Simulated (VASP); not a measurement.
Input for VASP

File KPOINTS:
```
Automatic mesh
0
Gamma
7 7 7
0 0 0
```

### POSCAR
```
Be2C
1
    0.0000000000     2.2134000000     2.2134000000
    2.2134000000     0.0000000000     2.2134000000
    2.2134000000     2.2134000000     0.0000000000
Be C
2 1
Direct
  0.2341872233   0.2658127767   0.2884024578
  0.7500000000   0.7500000000   0.7500000000
  0.0000000000   0.0000000000   0.0000000000
```

INCAR:
```
SYSTEM = Be2C
PREC = Accurate
ENCUT = 520
EDIFF = 1E-6
NELM = 100
ALGO = Normal
LREAL = .FALSE.
LASPH = .TRUE.
ISMEAR = 0
SIGMA = 0.05
GGA = PE
LWAVE = .FALSE.
LCHARG = .FALSE.
ISIF = 2
IBRION = 2
NSW = 2
EDIFFG = -0.01
```

POTCAR, in this order: Be C (PBE.64 set). Program: vasp_std.

What VASP printed:

standard output:
```
 POSCAR found type information on POSCAR BeC
 POSCAR found :  2 types and       3 ions
 Reading from existing POTCAR
 Reading from existing POTCAR
 LDA part: xc-table for (Slater+PW92), standard interpolation
 POSCAR, INCAR and KPOINTS ok, starting setup
 WAVECAR not read
 entering main loop
       N       E                     dE             d eps       ncg     rms          rms(c)
DAV:   1     0.462904997594E+01    0.46290E+01   -0.39938E+03  2768   0.903E+02
DAV:   2    -0.179781743301E+02   -0.22607E+02   -0.21411E+02  4336   0.122E+02
DAV:   3    -0.183822901508E+02   -0.40412E+00   -0.40412E+00  3432   0.176E+01
DAV:   4    -0.183844759861E+02   -0.21858E-02   -0.21858E-02  4488   0.127E+00
DAV:   5    -0.183844772689E+02   -0.12828E-05   -0.12828E-05  3416   0.208E-02    0.520E+00
DAV:   6    -0.173805644199E+02    0.10039E+01   -0.43111E+00  2896   0.114E+01    0.203E+00
DAV:   7    -0.173345733173E+02    0.45991E-01   -0.12629E-01  4336   0.300E+00    0.121E+00
DAV:   8    -0.173254579398E+02    0.91154E-02   -0.12314E-02  3032   0.143E+00    0.146E-01
DAV:   9    -0.173254985253E+02   -0.40585E-04   -0.30208E-04  4856   0.172E-01    0.103E-01
DAV:  10    -0.173255318404E+02   -0.33315E-04   -0.15638E-04  3144   0.103E-01    0.126E-02
DAV:  11    -0.173255326191E+02   -0.77872E-06   -0.12603E-05  4000   0.283E-02    0.798E-03
DAV:  12    -0.173255338032E+02   -0.11841E-05   -0.13106E-06  2920   0.109E-02    0.105E-03
DAV:  13    -0.173255338801E+02   -0.76840E-07   -0.63181E-08  1624   0.246E-03
   1 F= -.17325534E+02 E0= -.17325534E+02  d E =-.173255E+02
 bond charge predicted
       N       E                     dE             d eps       ncg     rms          rms(c)
DAV:   1    -0.173964770806E+02   -0.70943E-01   -0.29205E+00  2816   0.148E+01    0.376E-01
DAV:   2    -0.173938833787E+02    0.25937E-02   -0.30226E-02  4792   0.176E+00    0.207E-01
DAV:   3    -0.173921014816E+02    0.17819E-02   -0.64924E-03  3624   0.598E-01    0.321E-02
DAV:   4    -0.173921159850E+02   -0.14503E-04   -0.26326E-04  3912   0.158E-01    0.224E-02
DAV:   5    -0.173921118923E+02    0.40927E-05   -0.24956E-05  4152   0.390E-02    0.456E-03
DAV:   6    -0.173921120223E+02   -0.13005E-06   -0.19532E-06  3264   0.131E-02
   2 F= -.17392112E+02 E0= -.17392112E+02  d E =-.665781E-01
 trial-energy change:   -0.066578  1 .order   -0.067071   -0.101444   -0.032699
```

File OUTCAR:
```
------------------------ aborting loop because EDIFF is reached ----------------------------------------
  FORCE on cell =-STRESS in cart. coord.  units (eV):
  Direction    XX          YY          ZZ          XY          YZ          ZX
  --------------------------------------------------------------------------------------
  Total       -1.5465172     -1.5798724     -1.5864403      0.0225677      0.1216298      0.0589344
  in kB     -114.2498462   -116.7139837   -117.1991905      1.6672015      8.9854679      4.3538154
  external PRESSURE =    -116.0543402 kB  Pullay stress =       0.0000000 kB
  volume of cell :       21.69
      direct lattice vectors                 reciprocal lattice vectors
     0.000000000  2.213400000  2.213400000    -0.225896810  0.225896810  0.225896810
     2.213400000  0.000000000  2.213400000     0.225896810 -0.225896810  0.225896810
     2.213400000  2.213400000  0.000000000     0.225896810  0.225896810 -0.225896810
  FREE ENERGIE OF THE ION-ELECTRON SYSTEM (eV)
  ---------------------------------------------------
  free  energy   TOTEN  =       -17.3921120223 eV

  energy  without entropy=      -17.3921120223  energy(sigma->0) =      -17.39211202
```
(Selected blocks of OUTCAR.)

Problem. From input and log, find the fault in this run and mend it.

Solution. The cause: NSW is too small for the relaxation to finish. Convergence was not reached. Against the sound run, the energy per atom (σ→0) goes up by 0.003 eV/atom; the pressure rises by 0.16 GPa; the band gap falls by 0.11 eV. To mend it, set NSW = 40.

The mended run (PBE GGA, plane waves, VASP's PBE PAW potentials (set 64)) converges, and its OSZICAR ends with
```
   6 F= -.17401337E+02 E0= -.17401337E+02  d E =-.106075E-02
```

The compound is Be2C in the antifluorite structure. In the starting cell atoms are displaced from their ideal sites.
